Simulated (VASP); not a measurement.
Method: PBEsol GGA, VASP's PBE PAW potentials (set 64) (plane waves; VASP 6.6.1).

Input for VASP

### INCAR
```
# general
SYSTEM =HoRh
PREC   =Accurate
ENCUT  =300   # plane-wave cut-off (eV)
LREAL  =.False.   # projection in real space or not
LASPH  =.True.

# electronic loop
EDIFF  =1E-6   # SCF stop (eV)
NELM   =100
ALGO   =Normal
LMAXMIX=6   # l cut-off of mixed one-centre charges

# smearing
ISMEAR =-1   # Fermi-Dirac
SIGMA  =0.05   # width (eV)

# functional
GGA    =PS   # PBEsol

# spin
ISPIN  =2

# ions
ISIF   =2   # forces and stress, cell fixed

# output
LWAVE  =.False.
LCHARG =.False.
LORBIT =11
```

File KPOINTS:
```
Automatic mesh
0
Gamma
10 10 10
0 0 0
```

File POSCAR:
```
HoRh
1
    3.3865000000     0.0000000000     0.0000000000
    0.0000000000     3.3865000000     0.0000000000
    0.0000000000     0.0000000000     3.3865000000
Ho Rh
1 1
Direct
  0.0000000000   0.0000000000   0.0000000000
  0.5000000000   0.5000000000   0.5000000000
```

POTCAR, in this order: Ho Rh_pv (PBE.64 set). Program: vasp_std. The INCAR's line for the spin-polarised start is left out here.

Output

**OSZICAR**
```
       N       E                     dE             d eps       ncg     rms          rms(c)
DAV:   1     0.162319518771E+03    0.16232E+03   -0.13381E+04  7664   0.291E+03
DAV:   2    -0.197713883303E+01   -0.16430E+03   -0.15394E+03  6096   0.372E+02
DAV:   3    -0.150037355257E+02   -0.13027E+02   -0.12544E+02  6008   0.870E+01
DAV:   4    -0.168569874126E+02   -0.18533E+01   -0.18277E+01 10496   0.247E+01
DAV:   5    -0.168949939838E+02   -0.38007E-01   -0.37773E-01  7280   0.424E+00    0.554E+01
DAV:   6    -0.546865794657E+02   -0.37792E+02   -0.14475E+02  5808   0.276E+02    0.239E+02
DAV:   7    -0.335801838238E+02    0.21106E+02   -0.10237E+01  6160   0.279E+01    0.183E+02
DAV:   8    -0.322040585779E+02    0.13761E+01   -0.67555E+01  6544   0.937E+01    0.858E+01
DAV:   9    -0.302281154045E+02    0.19759E+01   -0.75218E+00  8776   0.136E+01    0.797E+01
DAV:  10    -0.264800516738E+02    0.37481E+01   -0.13175E+00  8096   0.118E+01    0.682E+01
DAV:  11    -0.249791215629E+02    0.15009E+01   -0.74080E-01  8208   0.117E+01    0.645E+01
DAV:  12    -0.166763169436E+02    0.83028E+01   -0.78975E+00  5864   0.530E+01    0.307E+01
DAV:  13    -0.157538856511E+02    0.92243E+00   -0.37293E+00  8240   0.341E+01    0.199E+01
DAV:  14    -0.158660079247E+02   -0.11212E+00   -0.48572E-01  7792   0.103E+01    0.261E+01
DAV:  15    -0.159492693916E+02   -0.83261E-01   -0.11421E-01  8688   0.702E+00    0.251E+01
DAV:  16    -0.161556215000E+02   -0.20635E+00   -0.52950E-01  8560   0.132E+01    0.286E+01
DAV:  17    -0.161282611789E+02    0.27360E-01   -0.17643E-02  8104   0.168E+00    0.293E+01
DAV:  18    -0.161737557842E+02   -0.45495E-01   -0.25359E-02  8152   0.290E+00    0.294E+01
DAV:  19    -0.162176774927E+02   -0.43922E-01   -0.14557E-02  7688   0.455E+00    0.282E+01
DAV:  20    -0.162389926466E+02   -0.21315E-01   -0.14257E-01  8584   0.126E+01    0.223E+01
DAV:  21    -0.162461638323E+02   -0.71712E-02   -0.19784E-02  7536   0.171E+00    0.201E+01
DAV:  22    -0.161771162330E+02    0.69048E-01   -0.50345E-02  5832   0.779E+00    0.177E+01
DAV:  23    -0.161864437489E+02   -0.93275E-02   -0.16352E-02  8752   0.391E+00    0.144E+01
DAV:  24    -0.161765929674E+02    0.98508E-02   -0.88607E-03  7176   0.270E+00    0.124E+01
DAV:  25    -0.161797496775E+02   -0.31567E-02   -0.12973E-03  8936   0.653E-01    0.115E+01
DAV:  26    -0.161748969872E+02    0.48527E-02   -0.13592E-03  6744   0.119E+00    0.101E+01
DAV:  27    -0.161718587389E+02    0.30382E-02   -0.25026E-03  7216   0.105E+00    0.592E+00
DAV:  28    -0.161703271429E+02    0.15316E-02   -0.15056E-03  7904   0.798E-01    0.398E+00
DAV:  29    -0.161697935930E+02    0.53355E-03   -0.49716E-04  9320   0.396E-01    0.298E+00
DAV:  30    -0.161698744741E+02   -0.80881E-04   -0.22318E-04  7776   0.385E-01    0.149E+00
DAV:  31    -0.161705336531E+02   -0.65918E-03   -0.11839E-04  8480   0.332E-01    0.130E+00
DAV:  32    -0.161706003567E+02   -0.66704E-04   -0.14043E-04  7136   0.321E-01    0.486E-01
DAV:  33    -0.161705735733E+02    0.26783E-04   -0.43416E-05  8944   0.949E-02    0.203E-01
DAV:  34    -0.161705472931E+02    0.26280E-04   -0.47110E-05  8136   0.230E-01    0.775E-02
DAV:  35    -0.161705569555E+02   -0.96624E-05   -0.12275E-05  7344   0.478E-02    0.512E-02
DAV:  36    -0.161705547542E+02    0.22014E-05   -0.38028E-06  4672   0.595E-02    0.202E-02
DAV:  37    -0.161705559604E+02   -0.12063E-05   -0.13179E-06  4040   0.235E-02    0.217E-02
DAV:  38    -0.161705559673E+02   -0.68312E-08   -0.70229E-07  3216   0.854E-03
   1 F= -.16170556E+02 E0= -.16143160E+02  d E =-.547921E-01  mag=     3.6906
```

### OUTCAR
```
------------------------ aborting loop because EDIFF is reached ----------------------------------------
  FORCE on cell =-STRESS in cart. coord.  units (eV):
  Direction    XX          YY          ZZ          XY          YZ          ZX
  --------------------------------------------------------------------------------------
  Total       -0.8568320     -0.8568320     -0.8568320     -0.0000000      0.0000000     -0.0000000
  in kB      -35.3470365    -35.3470365    -35.3470365     -0.0000000      0.0000000     -0.0000000
  external PRESSURE =     -35.3470365 kB  Pullay stress =       0.0000000 kB
  volume of cell :       38.84
      direct lattice vectors                 reciprocal lattice vectors
     3.386500000  0.000000000  0.000000000     0.295290123  0.000000000  0.000000000
     0.000000000  3.386500000  0.000000000     0.000000000  0.295290123  0.000000000
     0.000000000  0.000000000  3.386500000     0.000000000  0.000000000  0.295290123
 POSITION                                       TOTAL-FORCE (eV/Angst)
 -----------------------------------------------------------------------------------
      0.00000      0.00000      0.00000         0.000000      0.000000      0.000000
      1.69325      1.69325      1.69325         0.000000      0.000000      0.000000
 -----------------------------------------------------------------------------------
    total drift:                               -0.000000      0.000000      0.000000
  FREE ENERGIE OF THE ION-ELECTRON SYSTEM (eV)
  ---------------------------------------------------
  free  energy   TOTEN  =       -16.1705559673 eV

  energy  without entropy=      -16.1157638903  energy(sigma->0) =      -16.14315993

 total charge

# of ion       s       p       d       f       tot
--------------------------------------------------
    1        2.113   5.731   0.507  10.224  18.574
    2        0.405   6.133   7.281   0.000  13.820
--------------------------------------------------
tot          2.518  11.864   7.788  10.224  32.394

 magnetization (x)

# of ion       s       p       d       f       tot
--------------------------------------------------
    1        0.004  -0.021   0.017   3.614   3.614
    2       -0.006  -0.002   0.045   0.000   0.036
--------------------------------------------------
tot         -0.001  -0.024   0.062   3.614   3.650
```
(Selected blocks of OUTCAR.)

At this cut-off the stress carries a Pulay error, which pulls relaxed volumes low. The run starts from moments of 4 μB on Ho and 0 on Rh, and with one Ho per cell only ferromagnetic order is possible. Ho's open 4f shell is treated as valence without a Hubbard U or spin–orbit coupling, which semilocal functionals describe poorly: the moment is spin only, without Ho's large orbital part, and the 4f filling and energy belong to this level and this one state.

The structure comes from a computed database's HoRh entry (Pm-3m); how it stands against other phases isn't given here. The cell was not relaxed at this level.
